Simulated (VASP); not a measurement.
# A VASP study of MnS (Alabandite) (AM05 + U): structure first, properties next

Aim: relax MnS (Alabandite), then compute properties on the relaxed cell. The steps: magnetic order: ferromagnetic, magnetic order: antiferromagnetic, q = (0, 0, 1/2), magnetic order: antiferromagnetic, q = (1/2, 1/2, 0), the orders side by side, relaxing cell and atoms (AM05 + U), density, ELF and potential (AM05 + U), band structure (AM05 + U), density of states (AM05 + U), core-level energies (AM05 + U), vibrations at Γ (AM05 + U) and independent-particle dielectric function (AM05 + U). The start is a cell from a database of measured crystal structures.

Calculated with VASP 6.6.1; AM05, DFT+U (Mn d 5 eV), spin-polarised from a ferromagnetic start (one magnetic atom a cell); plane waves and PAW (Mn_pv, S), in the first sound run; inputs show where later runs differ.

### 1. The starting structure

Symmetry: Fm-3m, No. 225, cubic system. Conventional cell: a = 5.224 Å, b = 5.224 Å, c = 5.224 Å, α = 90.00°, β = 90.00°, γ = 90.00°. Nearest to Mn lie 6 S at 2.61 Å. Nearest to S lie 6 Mn at 2.61 Å. Farther neighbours and most contacts between anions are not listed.

### 2. Magnetic order: ferromagnetic

The properties of a magnet depend on its order, so a few collinear patterns are compared first on the cell as listed, beginning with all moments parallel. AM05 is built from the electron gas and the surface model, and does well on lattice constants. A Hubbard U penalises fractional filling of the localised shell, which semilocal functionals favour.

File INCAR:

```
SYSTEM = MnS
PREC = Accurate
ENCUT = 400
EDIFF = 1E-06
NELM = 100
ISMEAR = 0
SIGMA = 0.05
LREAL = .FALSE.
ALGO = Normal
GGA = AM
NBANDS = 19
ISPIN = 2
MAGMOM = 4 0
LDAU = .TRUE.
LDAUTYPE = 2
LDAUL = 2 -1
LDAUU = 5 0
LDAUJ = 0 0
LDAUPRINT = 1
LASPH = .TRUE.
LMAXMIX = 4
LORBIT = 11
LWAVE = .FALSE.
LCHARG = .FALSE.
KPAR = 4
ISIF = 2
```

File POSCAR:

```
MnS
1.0
    0.0000000000      2.6118000000      2.6118000000
    2.6118000000      0.0000000000      2.6118000000
    2.6118000000      2.6118000000      0.0000000000
Mn S
1 1
Direct
    0.0000000000      0.0000000000      0.0000000000
    0.5000000000      0.5000000000      0.5000000000
```

File KPOINTS:

```
Automatic mesh
0
Gamma
7 7 7
0 0 0
```

PAW data sets: Mn_pv and S (PBE family, release 64).

Launch:

```sh
> mpirun -np 4 vasp_std
```

The log of the run:

```text
[banner, memory and clock lines left out]
running    4 mpi-ranks, on    1 nodes
 distrk:  each k-point on    1 cores,    4 groups
 distr:  one band on    1 cores,    1 groups

 POSCAR found type information on POSCAR MnS
 POSCAR found :  2 types and       2 ions
|                                                                             |
|               ----> ADVICE to this user running VASP <----                  |
|                                                                             |
|     You enforced a specific xc type in the INCAR file but a different       |
|     [... a line on the potential file left out ...]
|     I HOPE YOU KNOW WHAT YOU ARE DOING!                                     |
|                                                                             |

 LDA part: xc-table for (Slater+PW92), standard interpolation
 POSCAR, INCAR and KPOINTS ok, starting setup
 FFT: planning ... GRIDC
 FFT: planning ... GRID_SOFT
 FFT: planning ... GRID
 WAVECAR not read
 entering main loop
       N       E                     dE             d eps       ncg     rms          rms(c)
DAV:   1     0.136382075255E+03    0.13638E+03   -0.89952E+03  1536   0.854E+02
DAV:   2    -0.536758645804E+01   -0.14175E+03   -0.13384E+03  1630   0.263E+02
DAV:   3    -0.117151857398E+02   -0.63476E+01   -0.62913E+01  1782   0.621E+01
DAV:   4    -0.117877595397E+02   -0.72574E-01   -0.72539E-01  1667   0.682E+00
DAV:   5    -0.117889060414E+02   -0.11465E-02   -0.11465E-02  1693   0.891E-01    0.118E+01
DAV:   6    -0.125051106684E+02   -0.71620E+00   -0.69222E+00  1655   0.291E+01    0.123E+01
DAV:   7    -0.128806623047E+02   -0.37555E+00   -0.69185E-01  1616   0.768E+00    0.703E+00
DAV:   8    -0.129336910934E+02   -0.53029E-01   -0.82272E-02  1666   0.263E+00    0.382E+00
DAV:   9    -0.129450427480E+02   -0.11352E-01   -0.16218E-02  1699   0.150E+00    0.507E-01
DAV:  10    -0.129447857263E+02    0.25702E-03   -0.35374E-03  1670   0.705E-01    0.254E-01
DAV:  11    -0.129450811235E+02   -0.29540E-03   -0.30245E-04  1694   0.183E-01    0.124E-01
DAV:  12    -0.129451254190E+02   -0.44295E-04   -0.77091E-05  1689   0.847E-02    0.764E-02
DAV:  13    -0.129451396682E+02   -0.14249E-04   -0.14772E-05  1674   0.282E-02    0.395E-02
DAV:  14    -0.129451431526E+02   -0.34843E-05   -0.53087E-06  1630   0.200E-02    0.679E-03
DAV:  15    -0.129451427689E+02    0.38364E-06   -0.34842E-07  1037   0.563E-03
   1 F= -.12945143E+02 E0= -.12945143E+02  d E =-.578794E-30  mag=     5.0000
```

Elapsed: 13 s, on 4 MPI ranks of AMD EPYC 7R43, shared host; peak memory 0.44 GiB.

The logs omit lines about the potential files and the build; timing stands in the text.

Parts of OUTCAR (step 2):

```text
ion  position               nearest neighbor table
   1  0.000  0.000  0.000-   2 2.61   2 2.61   2 2.61   2 2.61   2 2.61   2 2.61
   2  0.500  0.500  0.500-   1 2.61   1 2.61   1 2.61   1 2.61   1 2.61   1 2.61

  LATTYP: Found a face centered cubic cell.
 ALAT       =     5.2236000000

 Subroutine GETGRP returns: Found 48 space group operations
 (whereof 48 operations were pure point group operations)

The static configuration has the point symmetry O_h .

 Found     20 irreducible k-points:

   k-points           NKPTS =     20   k-points in BZ     NKDIM =     20   number of bands    NBANDS=     19

   dimension x,y,z NGX =    24 NGY =   24 NGZ =   24
   dimension x,y,z NGXF=    48 NGYF=   48 NGZF=   48

   ENCUT  =  400.0 eV  29.40 Ry    5.42 a.u.   6.02  6.02  6.02*2*pi/ulx,y,z

   NELECT =      19.0000    total number of electrons

 k-points in reciprocal lattice and weights: Automatic mesh
   0.00000000  0.00000000  0.00000000       0.003
   0.14285714  0.00000000  0.00000000       0.023
   0.28571429  0.00000000  0.00000000       0.023
   0.42857143  0.00000000  0.00000000       0.023
   0.14285714  0.14285714  0.00000000       0.017
   0.28571429  0.14285714  0.00000000       0.070
   0.42857143  0.14285714  0.00000000       0.070
  -0.42857143  0.14285714  0.00000000       0.070
  -0.28571429  0.14285714  0.00000000       0.070
[...]
-0.42857143  0.42857143  0.14285714       0.070
  -0.28571429  0.42857143  0.14285714       0.070

atom =   1  type =  1  l = 2

 onsite density matrix

spin component  1

  0.9370  0.0000  0.0000 -0.0000 -0.0000
  0.0000  0.9370  0.0000 -0.0000  0.0000
  0.0000  0.0000  0.9587  0.0000 -0.0000
 -0.0000 -0.0000  0.0000  0.9370  0.0000
 -0.0000  0.0000 -0.0000  0.0000  0.9587

spin component  2

  0.0138 -0.0000 -0.0000 -0.0000  0.0000
 -0.0000  0.0138 -0.0000  0.0000 -0.0000
 -0.0000 -0.0000  0.0691 -0.0000  0.0000
 -0.0000  0.0000 -0.0000  0.0138 -0.0000
  0.0000 -0.0000  0.0000 -0.0000  0.0691

 occupancies and eigenvectors

  o =  0.0138  v =  0.0000  0.0000  0.0000  0.0000  0.0000 -0.0010 -0.0618 -0.0000 -0.9981 -0.0000      0.0000  0.0000  0.0000  0.0000  0.0000  0.0000  0.0000  0.0000  0.0000  0.0000
  o =  0.0138  v =  0.0000  0.0000  0.0000  0.0000  0.0000  0.0011  0.9981  0.0000 -0.0618  0.0000      0.0000  0.0000  0.0000  0.0000  0.0000  0.0000  0.0000  0.0000  0.0000  0.0000
  o =  0.0138  v =  0.0000  0.0000  0.0000  0.0000  0.0000  1.0000 -0.0012  0.0000 -0.0009 -0.0000      0.0000  0.0000  0.0000  0.0000  0.0000  0.0000  0.0000  0.0000  0.0000  0.0000
  o =  0.0691  v =  0.0000  0.0000  0.0000  0.0000  0.0000 -0.0000  0.0000  0.9998 -0.0000 -0.0180      0.0000  0.0000  0.0000  0.0000  0.0000  0.0000  0.0000  0.0000  0.0000  0.0000
  o =  0.0691  v =  0.0000  0.0000  0.0000  0.0000  0.0000  0.0000 -0.0000  0.0180 -0.0000  0.9998      0.0000  0.0000  0.0000  0.0000  0.0000  0.0000  0.0000  0.0000  0.0000  0.0000
  o =  0.9370  v =  1.0000  0.0000  0.0000  0.0000  0.0000  0.0000  0.0000  0.0000  0.0000  0.0000      0.0000  0.0000  0.0000  0.0000  0.0000  0.0000  0.0000  0.0000  0.0000  0.0000
  o =  0.9370  v =  0.0000 -0.9542  0.0000  0.2992 -0.0000  0.0000  0.0000  0.0000  0.0000  0.0000      0.0000  0.0000  0.0000  0.0000  0.0000  0.0000  0.0000  0.0000  0.0000  0.0000
  o =  0.9370  v =  0.0000  0.2992 -0.0000  0.9542  0.0000  0.0000  0.0000  0.0000  0.0000  0.0000      0.0000  0.0000  0.0000  0.0000  0.0000  0.0000  0.0000  0.0000  0.0000  0.0000
  o =  0.9587  v =  0.0000 -0.0000  0.0347 -0.0000  0.9994  0.0000  0.0000  0.0000  0.0000  0.0000      0.0000  0.0000  0.0000  0.0000  0.0000  0.0000  0.0000  0.0000  0.0000  0.0000
  o =  0.9587  v =  0.0000  0.0000  0.9994 -0.0000 -0.0347  0.0000  0.0000  0.0000  0.0000  0.0000      0.0000  0.0000  0.0000  0.0000  0.0000  0.0000  0.0000  0.0000  0.0000  0.0000

 average (electrostatic) potential at core
       1 -68.3559       2 -84.8742

 E-fermi :   6.4943

 spin component 1
 k-point     1 :       0.0000    0.0000    0.0000
  band No.  band energies     occupation
    ...
      8       0.9669      1.00000
      9       0.9669      1.00000
     10       4.8629      1.00000
     11       4.8629      1.00000
     12       4.8629      1.00000
     13       8.2107      0.00000
     14      14.6415      0.00000
     15      14.6415      0.00000
     16      14.6415      0.00000
     17      16.8950      0.00000
    ...

 k-point     2 :       0.1429    0.0000    0.0000
  band No.  band energies     occupation
    ...
      8       1.0281      1.00000
      9       1.0281      1.00000
     10       3.7212      1.00000
     11       5.1138      1.00000
     12       5.1138      1.00000
     13       9.3416      0.00000
     14      13.4999      0.00000
     15      14.5025      0.00000
     16      14.5025      0.00000
     17      16.1436      0.00000
    ...

 k-point     3 :       0.2857    0.0000    0.0000
  band No.  band energies     occupation
    ...
      8       1.1846      1.00000
      9       1.1846      1.00000
     10       2.4795      1.00000
     11       5.6445      1.00000
     12       5.6445      1.00000
     13       9.9067      0.00000
     14      13.0719      0.00000
     15      13.0719      0.00000
     16      13.6055      0.00000
     17      16.8933      0.00000
    ...

 k-point     4 :       0.4286    0.0000    0.0000
  band No.  band energies     occupation
    ...
      8       1.3160      1.00000
      9       1.3160      1.00000
     10       2.1433      1.00000
     11       6.0736      1.00000
     12       6.0736      1.00000
     13       9.3654      0.00000
     14      11.9850      0.00000
     15      11.9850      0.00000
     16      14.8098      0.00000
     17      17.9156      0.00000
    ...

 k-point     5 :       0.1429    0.1429    0.0000
  band No.  band energies     occupation
    ...
      8       0.9894      1.00000
      9       0.9894      1.00000
     10       4.2375      1.00000
     11       4.6454      1.00000
     12       4.6454      1.00000
     13       9.8730      0.00000
     14      13.2911      0.00000
     15      13.8175      0.00000
     16      14.7438      0.00000
     17      14.7439      0.00000
    ...

 k-point     6 :       0.2857    0.1429    0.0000
  band No.  band energies     occupation
    ...
      8       1.0808      1.00000
      9       1.1840      1.00000
     10       2.9758      1.00000
     11       4.7024      1.00000
     12       5.1617      1.00000
     13      10.7041      0.00000
     14      12.0849      0.00000
     15      12.9264      0.00000
     16      14.4060      0.00000
     17      15.7676      0.00000
    ...

  Total        0.0770979      0.0770979      0.0770979     -0.0000000     -0.0000000      0.0000000
  in kB        3.4665954      3.4665954      3.4665954     -0.0000000     -0.0000000      0.0000000
  external PRESSURE =       3.4665954 kB  Pullay stress =       0.0000000 kB

  energy-cutoff  :      400.00
  volume of cell :       35.63
      direct lattice vectors                 reciprocal lattice vectors
     0.000000000  2.611800000  2.611800000    -0.191438854  0.191438854  0.191438854
     2.611800000  0.000000000  2.611800000     0.191438854 -0.191438854  0.191438854
     2.611800000  2.611800000  0.000000000     0.191438854  0.191438854 -0.191438854

 POSITION                                       TOTAL-FORCE (eV/Angst)
 -----------------------------------------------------------------------------------
      0.00000      0.00000      0.00000        -0.000000      0.000000     -0.000000
      2.61180      2.61180      2.61180         0.000000     -0.000000      0.000000
 -----------------------------------------------------------------------------------
    total drift:                                0.000000     -0.000000     -0.000000

  FREE ENERGIE OF THE ION-ELECTRON SYSTEM (eV)
  ---------------------------------------------------
  free  energy   TOTEN  =       -12.9451427689 eV

  energy  without entropy=      -12.9451427689  energy(sigma->0) =      -12.94514277

 total charge
# of ion       s       p       d       tot
------------------------------------------
    1        0.222   6.174   4.890  11.287
    2        1.313   2.443   0.000   3.756
--------------------------------------------------
tot          1.535   8.617   4.890  15.043

 magnetization (x)
# of ion       s       p       d       tot
------------------------------------------
    1        0.041   0.036   4.539   4.616
    2        0.015   0.046   0.000   0.062
--------------------------------------------------
tot          0.057   0.082   4.539   4.678

[... 6 further parts left out ...]
```

The gap is read on the k-mesh alone, so it is an upper bound where the band edges lie off the mesh. Direct gaps are counted within one spin. The valence top and the conduction bottom belong to opposite spins. The PAW data sets were made with PBE, which is usual practice but a small mismatch for other functionals.

This step gave:

- SCF cycles: 15
- electrons: 19
- bands: 19
- irreducible k-points: 20
- symmetry operations: 48
- free energy (TOTEN): -12.95 eV
- Fermi energy: 6.494 eV
- pressure: 0.3467 GPa
- moment of the cell, from the last line of the log: 5 μB
- metallic: no
- valence top at k: -0.2857, 0.1429, 0
- conduction bottom at k: 0.4286, 0.4286, 0
- least direct gap on the k-mesh, within one spin: 3.292 eV
- gap on the k-mesh: 1.010 eV

Spin moment in the PAW sphere by atom:

| atom | spin moment in the PAW sphere (μB) |
| --- | --- |
| Mn1 | 4.62 |
| S2 | 0.06 |

The run ends ferromagnetic with a largest moment of 4.62 μB, and the mesh shows a gap of 1.01 eV.

(Continued in part 2 of 10.)

[Lines on the potential files, build, host, timing and source positions are cut from VASP's logs without a mark.]

[Logs are printed without paths, hosts, clocks, repeated set-up lines and the standing remarks that a program may print on its own settings, such as how far it seeks lower states.]

[Hosts, paths, dates, database ids (printed as entryN), source tags and the programs' standing remarks are cut or masked in the printed files.]

[A measured line is paired with the nearest computed mode of its activity, which favours agreement.]

[In band tables of VASP the shares of atoms and orbitals are scaled to a sum of 1 inside the atoms' spheres.]
